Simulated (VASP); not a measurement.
A run of VASP 6.6.1:

INCAR

```
  PREC = Accurate
  ENCUT = 520
  EDIFF = 1E-5
  ISMEAR = 0
  SIGMA = 0.1
  LREAL = F
  LASPH = T
  NELM = 80
  ALGO = Fast
  ISIF = 2
  LWAVE = F
  LCHARG = F
  GGA = PS
  NBANDS = 23
  IBRION = 0
  NSW = 30
  POTIM = 0.25
  TEBEG = 2000.0
  TEEND = 2000.0
  ISYM = 0
  NELMIN = 4
  RANDOM_SEED = 824162 0 0
  MDALGO = 3
  LANGEVIN_GAMMA = 10 10 10
```

File KPOINTS:

```
regular mesh
0
Gamma
  4 4 1
```

File POSCAR:

```
NaBeH3
1.0
    3.2726920000      0.0000000000      0.0000000000
    0.0022710000      3.2642090000      0.0000000000
    0.0000000000      0.0000000000     18.3239250000
Na Be H
2 2 6
Direct
    0.4717570000      0.5226110000      0.1350380000
    0.4975470000      0.5194730000      0.3099410000
    0.9921460000      0.9677810000      0.0491840000
    0.0169990000      0.9999050000      0.2257120000
    0.5198210000      0.9624090000      0.0454860000
    0.4893010000      0.0184430000      0.2180270000
    0.0413430000      0.5006430000      0.0440070000
    0.0448500000      0.4942600000      0.2267660000
    0.9769450000      0.9437110000      0.1323470000
    0.0041000000      0.0144130000      0.3132920000
```

Potentials or basis: VASP PAW PBE potentials, release 64 (Na_pv, Be, H).

Run with:

```sh
$ cat potpaw_PBE.64/Na_pv/POTCAR potpaw_PBE.64/Be/POTCAR potpaw_PBE.64/H/POTCAR > POTCAR
$ mpirun -np 1 vasp_std > vasp.out
```

Hardware: 1 thread of Intel(R) Xeon(R) 6975P-C (Granite Rapids), with other jobs on the host.

Q: How long does it take, and how much memory?

A: It took 3.5 min on 1 thread of Intel(R) Xeon(R) 6975P-C (Granite Rapids), on a shared host, peak memory 0.34 GiB. Counts: scf iterations 139, k points 10, ion steps 30.
